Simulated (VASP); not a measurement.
GaP (zinc blende), at 0.96 of the tabulated volume:

```xyz
2
Lattice="0.0000 2.6882 2.6882 2.6882 0.0000 2.6882 2.6882 2.6882 0.0000" Properties=species:S:1:pos:R:3 pbc="T T T"
Ga     0.0000     0.0000     0.0000
P      1.3441     1.3441     1.3441
```

The lowest empty band near the point 0.84 of the way from Γ to X, direction across the valley's axis, from PBE with spin-orbit coupling in VASP (PAW); its two spin partners are averaged. The gap over the points computed is 1.49 eV, from Γ to the lowest conduction point computed, 0.87 of the way from Γ to X, and the next band on that side lies 0.61 eV away at the edge.

Numerical set-up: 400 eV cut-off, 10×10×10 Γ-centred mesh, Gaussian smearing of 0.050 eV, potentials Ga_d P.

```json
[
 {"distance from the edge in k (1/Å)": "0.025", "distance in energy (meV)": "10.6"},
 {"distance from the edge in k (1/Å)": "0.035", "distance in energy (meV)": "20.7"},
 {"distance from the edge in k (1/Å)": "0.050", "distance in energy (meV)": "42.2"},
 {"distance from the edge in k (1/Å)": "0.070", "distance in energy (meV)": "82.2"}
]
```

Task: Fit a plain parabola, E = ħ²k²/2m* (ħ²/2m0 = 3.810 eV Å²) and predict the row at 0.095 1/Å.

Result: The electron mass from the parabola is m* = 0.227 m0, and so 151.7 meV. The run gave 150.0 meV, -1.7 meV from the fit: away from the edge the band rises a little more slowly than a parabola.

Left out are points under 3 meV from the edge, since the levels carry 0.1 meV, and points farther than half the way to the next band.

The compound is GaP in the zinc blende structure. The cell was not relaxed at this level.
